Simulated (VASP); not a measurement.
A convergence study with VASP on SnO (litharge): a few settings are varied, all else stays as given below, so the limit is that of these other settings. The cell's lengths are 1 % over those of the tabulated start and one atom is moved, so it is off equilibrium.

```
SnO
1.0
    3.83800     0.00000     0.00000
    0.00000     3.83800     0.00000
    0.00000     0.00000     4.88840
Sn O
2 2
Cartesian
  1.91900   0.00000   3.72496
  0.00000   1.91900   1.16344
  1.91900   1.91900   0.00000
  0.06060   0.00000   0.00000
```

All values below come from PBE GGA, VASP's PBE PAW potentials (set 64) (plane waves; VASP 6.6.1). The last row used: ADDGRID = .TRUE., 600 eV cut-off, 7×7×5 Γ-centred mesh, Gaussian smearing of 0.050 eV, potentials Sn_d O.

Gaps are read on the run's mesh, which can miss a band edge.

```csv
setting,E (eV/atom),pressure (GPa),largest force (eV/Å),gap on the mesh (eV),plane waves
"ADDGRID = unset, ENCUT = 300, PREC = Low",-5.7473,-19.25,0.471,0.340,874
"ADDGRID = unset, ENCUT = 300, PREC = Normal",-5.7468,-19.39,0.463,0.340,874
"ADDGRID = .TRUE., ENCUT = 300, PREC = Normal",-5.7468,-19.37,0.463,0.340,874
"ADDGRID = unset, ENCUT = 300, PREC = Accurate",-5.7444,-19.30,0.415,0.342,874
"ADDGRID = .TRUE., ENCUT = 300, PREC = Accurate",-5.7444,-19.30,0.415,0.342,874
"ADDGRID = unset, ENCUT = 400, PREC = Low",-5.6845,-0.77,0.482,0.372,1322
"ADDGRID = unset, ENCUT = 400, PREC = Normal",-5.6841,-0.88,0.475,0.372,1322
"ADDGRID = .TRUE., ENCUT = 400, PREC = Normal",-5.6840,-0.88,0.475,0.372,1322
"ADDGRID = unset, ENCUT = 400, PREC = Accurate",-5.6832,-0.93,0.476,0.371,1322
"ADDGRID = .TRUE., ENCUT = 400, PREC = Accurate",-5.6832,-0.93,0.476,0.371,1322
"ADDGRID = unset, ENCUT = 500, PREC = Low",-5.6747,1.88,0.474,0.374,1842
"ADDGRID = unset, ENCUT = 500, PREC = Normal",-5.6740,1.76,0.468,0.374,1842
"ADDGRID = .TRUE., ENCUT = 500, PREC = Normal",-5.6740,1.76,0.468,0.374,1842
"ADDGRID = unset, ENCUT = 500, PREC = Accurate",-5.6740,1.76,0.468,0.374,1842
"ADDGRID = .TRUE., ENCUT = 500, PREC = Accurate",-5.6740,1.76,0.468,0.374,1842
"ADDGRID = unset, ENCUT = 600, PREC = Low",-5.6758,1.85,0.474,0.374,2419
"ADDGRID = unset, ENCUT = 600, PREC = Normal",-5.6751,1.74,0.468,0.374,2419
"ADDGRID = .TRUE., ENCUT = 600, PREC = Normal",-5.6751,1.73,0.468,0.374,2419
"ADDGRID = unset, ENCUT = 600, PREC = Accurate",-5.6751,1.73,0.468,0.374,2419
"ADDGRID = .TRUE., ENCUT = 600, PREC = Accurate",-5.6751,1.73,0.468,0.374,2419
```

Left out are rungs that failed or repeat a setting and relaxations that didn't move; long series are thinned to 24 rows.

The compound is SnO in the litharge structure. The cell was not relaxed at this level, forces remain on its atoms.
